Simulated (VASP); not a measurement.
Wanted: the native input for a VASP 6.6.1 run.

```yaml
Task: band structure
Functional: PBE
Potentials_or_basis: VASP PAW PBE potentials, release 64 (Ta_pv, Pb_d, O)
Cutoff: 520 eV
k_mesh: 6 × 6 × 6
Occupations: gaussian, width 0.1 eV
Spin: no spin polarisation
Further_INCAR_settings: ALGO = Normal; EDIFF = 1e-06
```

The structure of TaPbO4 lies in POSCAR:

```
TaPbO4
1.0
    5.2025800000      0.0000000000      0.0000000000
    0.0000000000      6.0186300000      0.0000000000
   -0.2378200000      0.0000000000      5.3872900000
Ta Pb O
2 2 8
Direct
    0.0000000000      0.1764440000      0.0000000000
    0.0000000000      0.8279860000      0.5000000000
    0.5000000000      0.2889930000      0.5000000000
    0.5000000000      0.6829180000      0.0000000000
    0.7481900000      0.3831690000      0.8860850000
    0.2518100000      0.3831690000      0.1139150000
    0.8309300000      0.0851950000      0.2995660000
    0.1690700000      0.0851950000      0.7004340000
    0.2508170000      0.6334150000      0.6515860000
    0.7491830000      0.6334150000      0.3484140000
    0.2239010000      0.8956020000      0.1962270000
    0.7760990000      0.8956020000      0.8037730000
```

The cell was built by a generator and needn't be a form met in nature.

The input as run:

INCAR

```
SYSTEM = TaPbO4
ALGO     = Normal         ! electronic algorithm
EDIFF    = 1E-6           ! SCF threshold, eV
ENCUT    = 520            ! plane-wave cutoff, eV
GGA      = PE             ! functional
ISIF     = 2              ! what is computed and relaxed
ISMEAR   = 0              ! smearing method
KPAR     = 8            
LASPH    = .TRUE.         ! aspherical terms in the spheres
LCHARG   = .FALSE.        ! write CHGCAR
LMAXMIX  = 4              ! l up to which the mixer works
LREAL    = .FALSE.        ! projectors in reciprocal space
LWAVE    = .FALSE.        ! write WAVECAR
NELM     = 60             ! most SCF steps
PREC     = Accurate       ! precision mode
SIGMA    = 0.1            ! smearing width, eV
```

KPOINTS

```
k-points
0
G
  6 6 6
  0 0 0
```

KPOINTS_OPT

```
path GYHCEM1AXH1,MDZ,YD
15
line-mode
reciprocal
 0.0000000000  0.0000000000  0.0000000000  G
 0.0000000000  0.0000000000  0.5000000000  Y

 0.0000000000  0.0000000000  0.5000000000  Y
-0.4796588300  0.0000000000  0.5219261334  H

-0.4796588300  0.0000000000  0.5219261334  H
-0.5000000000  0.0000000000  0.5000000000  C

-0.5000000000  0.0000000000  0.5000000000  C
-0.5000000000  0.5000000000  0.5000000000  E

-0.5000000000  0.5000000000  0.5000000000  E
-0.5203411700  0.5000000000  0.4780738666  M1

-0.5203411700  0.5000000000  0.4780738666  M1
-0.5000000000  0.5000000000  0.0000000000  A

-0.5000000000  0.5000000000  0.0000000000  A
-0.5000000000  0.0000000000  0.0000000000  X

-0.5000000000  0.0000000000  0.0000000000  X
-0.5203411700  0.0000000000  0.4780738666  H1

-0.4796588300  0.5000000000  0.5219261334  M
 0.0000000000  0.5000000000  0.5000000000  D

 0.0000000000  0.5000000000  0.5000000000  D
 0.0000000000  0.5000000000  0.0000000000  Z

 0.0000000000  0.0000000000  0.5000000000  Y
 0.0000000000  0.5000000000  0.5000000000  D
```

Potentials or basis: VASP PAW PBE potentials, release 64 (Ta_pv, Pb_d, O).

Run with:

```sh
$ cat potpaw_PBE.64/Ta_pv/POTCAR potpaw_PBE.64/Pb_d/POTCAR potpaw_PBE.64/O/POTCAR > POTCAR
$ mpirun -np 8 vasp_std > vasp.out
```

Results of the run:

- Pressure: 0.0 GPa
- Largest force: 0.006 eV/Å
- Band gap on the k mesh: 0.26 eV, indirect (least direct gap 0.89 eV)
- Band gap along the path: 0.26 eV, indirect (least direct gap 0.89 eV)

Caveat: spin-orbit coupling is left out, which as a rule narrows the gap of such compounds by several tenths of an eV.

Run time: 7.4 min on 8 MPI ranks on Intel(R) Xeon(R) Platinum 8259CL CPU @ 2.50GHz (Skylake/Cascade Lake), on a shared host, peak memory 1.1 GiB a rank.
